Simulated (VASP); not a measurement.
Computed with LDA (Ceperley-Alder, Perdew-Zunger), VASP's LDA PAW potentials (set 64) (plane waves; VASP).

The input files of a VASP run:

**POSCAR**
```
Ti4AlN3
1
    1.4715784096    -2.5488486621    -0.0000000000
    1.4715784096     2.5488486621    -0.0000000000
    0.0000000000     0.0000000000    23.0622849359
Ti Al N
8 2 6
Direct
  0.0000000000   0.0000000000   0.1541700106
  0.0000000000   0.0000000000   0.6541700106
  0.0000000000   0.0000000000   0.8458299894
  0.0000000000   0.0000000000   0.3458299894
  0.3333330000   0.6666670000   0.0537469956
  0.6666670000   0.3333330000   0.5537469956
  0.6666670000   0.3333330000   0.9462530044
  0.3333330000   0.6666670000   0.4462530044
  0.3333330000   0.6666670000   0.2500000000
  0.6666670000   0.3333330000   0.7500000000
  0.0000000000   0.0000000000   0.0000000000
  0.0000000000   0.0000000000   0.5000000000
  0.3333330000   0.6666670000   0.6056571046
  0.6666670000   0.3333330000   0.1056571046
  0.6666670000   0.3333330000   0.3943428954
  0.3333330000   0.6666670000   0.8943428954
```

File KPOINTS:
```
Automatic mesh
0
Gamma
13 13 2
0 0 0
```

### INCAR
```
SYSTEM = Ti4AlN3
PREC = Accurate
ENCUT = 520
EDIFF = 1E-7
NELM = 100
ALGO = Normal
LREAL = Auto
LASPH = .TRUE.
ISMEAR = -5
LMAXMIX = 4
LWAVE = .FALSE.
LCHARG = .TRUE.
LORBIT = 11
NEDOS = 601
ISIF = 2
LEFG = .TRUE.
```

POTCAR, in this order: Ti_sv Al N (LDA.64 set). Program: vasp_std.

What VASP printed:

File OSZICAR:
```
       N       E                     dE             d eps       ncg     rms          rms(c)
DAV:   1     0.200744027948E+04    0.20074E+04   -0.62842E+04  6636   0.204E+03
DAV:   2     0.199540301090E+03   -0.18079E+04   -0.17606E+04  6636   0.646E+02
DAV:   3    -0.152957051068E+03   -0.35250E+03   -0.34318E+03  9287   0.235E+02
DAV:   4    -0.188487180788E+03   -0.35530E+02   -0.35094E+02  9408   0.738E+01
DAV:   5    -0.191001727698E+03   -0.25145E+01   -0.25012E+01 10512   0.169E+01    0.496E+01
DAV:   6    -0.159709640441E+03    0.31292E+02   -0.25646E+02  9215   0.803E+01    0.187E+01
DAV:   7    -0.159127740073E+03    0.58190E+00   -0.40342E+01  9384   0.279E+01    0.119E+01
DAV:   8    -0.160954765764E+03   -0.18270E+01   -0.19921E+01  9523   0.408E+01    0.111E+01
DAV:   9    -0.158595174326E+03    0.23596E+01   -0.15106E+01  9892   0.167E+01    0.246E+00
DAV:  10    -0.158580699679E+03    0.14475E-01   -0.15698E+00  9648   0.775E+00    0.116E+00
DAV:  11    -0.158602558737E+03   -0.21859E-01   -0.29505E-01  9624   0.229E+00    0.751E-01
DAV:  12    -0.158595802326E+03    0.67564E-02   -0.57455E-02  9400   0.114E+00    0.392E-01
DAV:  13    -0.158597639123E+03   -0.18368E-02   -0.14296E-02  9176   0.442E-01    0.167E-01
DAV:  14    -0.158597293321E+03    0.34580E-03   -0.28679E-03  9216   0.257E-01    0.725E-02
DAV:  15    -0.158597250704E+03    0.42617E-04   -0.50411E-04  9856   0.100E-01    0.375E-02
DAV:  16    -0.158597254585E+03   -0.38813E-05   -0.58018E-05  9968   0.351E-02    0.195E-02
DAV:  17    -0.158597258007E+03   -0.34216E-05   -0.76829E-06 10048   0.131E-02    0.989E-03
DAV:  18    -0.158597260141E+03   -0.21341E-05   -0.51469E-06  9320   0.107E-02    0.148E-03
DAV:  19    -0.158597260187E+03   -0.46475E-07   -0.52902E-07  7240   0.419E-03
   1 F= -.15859726E+03 E0= -.15859726E+03  d E =0.000000E+00
```

**OUTCAR**
```
------------------------ aborting loop because EDIFF is reached ----------------------------------------
  FORCE on cell =-STRESS in cart. coord.  units (eV):
  Direction    XX          YY          ZZ          XY          YZ          ZX
  --------------------------------------------------------------------------------------
  Total        0.0579747      0.0579747      0.3864784      0.0000000     -0.0000000      0.0000000
  in kB        0.5368948      0.5368948      3.5791184      0.0000000     -0.0000000      0.0000000
  external PRESSURE =       1.5509693 kB  Pullay stress =       0.0000000 kB
  volume of cell :      173.01
      direct lattice vectors                 reciprocal lattice vectors
     1.471578410 -2.548848662  0.000000000     0.339771226 -0.196167002  0.000000000
     1.471578410  2.548848662  0.000000000     0.339771226  0.196167002  0.000000000
     0.000000000  0.000000000 23.062284936     0.000000000  0.000000000  0.043360838
  FREE ENERGIE OF THE ION-ELECTRON SYSTEM (eV)
  ---------------------------------------------------
  free  energy   TOTEN  =      -158.5972601875 eV

  energy  without entropy=     -158.5972601875  energy(sigma->0) =     -158.59726019

 total charge

# of ion       s       p       d       tot
------------------------------------------
    1        2.199   6.225   2.072  10.496
    2        2.199   6.225   2.072  10.496
    3        2.199   6.225   2.072  10.496
    4        2.199   6.225   2.072  10.496
    5        2.195   6.259   2.062  10.515
    6        2.195   6.259   2.062  10.515
    7        2.195   6.259   2.062  10.515
    8        2.195   6.259   2.062  10.515
    9        0.439   0.395   0.000   0.834
   10        0.439   0.395   0.000   0.834
   11        1.233   2.497   0.000   3.730
   12        1.233   2.497   0.000   3.730
   13        1.245   2.503   0.000   3.748
   14        1.245   2.503   0.000   3.748
   15        1.245   2.503   0.000   3.748
   16        1.245   2.503   0.000   3.748
--------------------------------------------------
tot         25.900  65.732  16.534 108.166

 Electric field gradients after diagonalization (V/A^2)
 (convention: |V_zz| > |V_xx| > |V_yy|)
----------------------------------------------------------------------
 ion       V_xx      V_yy      V_zz     asymmetry (V_yy - V_xx)/ V_zz
----------------------------------------------------------------------
   1      -8.527    -8.527    17.054       0.000
   2      -8.527    -8.527    17.054       0.000
   3      -8.527    -8.527    17.054       0.000
   4      -8.527    -8.527    17.054       0.000
   5       2.724     2.723    -5.447       0.000
   6       2.724     2.723    -5.447       0.000
   7       2.724     2.723    -5.447       0.000
   8       2.724     2.723    -5.447       0.000
   9      21.734    21.734   -43.467       0.000
  10      21.734    21.734   -43.467       0.000
  11       2.069     2.067    -4.136       0.000
  12       2.069     2.067    -4.136       0.000
  13      -0.899    -0.898     1.797       0.001
  14      -0.899    -0.898     1.797       0.001
  15      -0.899    -0.898     1.797       0.001
  16      -0.899    -0.898     1.797       0.001
```
(Selected blocks of OUTCAR.)

File OUTCAR:
```
 val. band max:       10.4139984250   @ k =   0.1538   0.0769   0.0000

 cond. band min:      10.4666957072   @ k =   0.1538   0.0769   0.0000


 Fermi energy:        10.4074107132

 k-point     1 :       0.0000    0.0000    0.0000
  band No.  band energies     occupation
      1     -46.5542      2.00000
      2     -46.5542      2.00000
      3     -46.5027      2.00000
      4     -46.5027      2.00000
      5     -45.7657      2.00000
      6     -45.7655      2.00000
      7     -45.7655      2.00000
      8     -45.7653      2.00000
      9     -23.5321      2.00000
     10     -23.5319      2.00000
     11     -23.2161      2.00000
     12     -23.2157      2.00000
     13     -22.9546      2.00000
     14     -22.9546      2.00000
     15     -22.9546      2.00000
     16     -22.9546      2.00000
     17     -22.9289      2.00000
     18     -22.9289      2.00000
     19     -22.9289      2.00000
     20     -22.9289      2.00000
     21     -22.4835      2.00000
     22     -22.4796      2.00000
     23     -22.4488      2.00000
     24     -22.4451      2.00000
     25     -22.1730      2.00000
     26     -22.1730      2.00000
     27     -22.1730      2.00000
     28     -22.1730      2.00000
     29     -22.1729      2.00000
     30     -22.1729      2.00000
     31     -22.1729      2.00000
     32     -22.1729      2.00000
     33      -6.2876      2.00000
     34      -6.2849      2.00000
     35      -5.4805      2.00000
     36      -5.4735      2.00000
     37      -4.4199      2.00000
     38      -4.4142      2.00000
     39       1.8167      2.00000
     40       1.9589      2.00000
     41       2.5846      2.00000
     42       2.9546      2.00000
     43       3.9178      2.00000
     44       4.3418      2.00000
     45       5.0635      2.00000
     46       5.0635      2.00000
     47       5.0637      2.00000
     48       5.0637      2.00000
     49       5.7414      2.00000
     50       5.7414      2.00000
     51       5.7420      2.00000
...
```

For a metal the tetrahedron method with Blöchl corrections gives inexact stress and forces.

The compound is Ti4AlN3 in the sg194 structure. It was relaxed first.
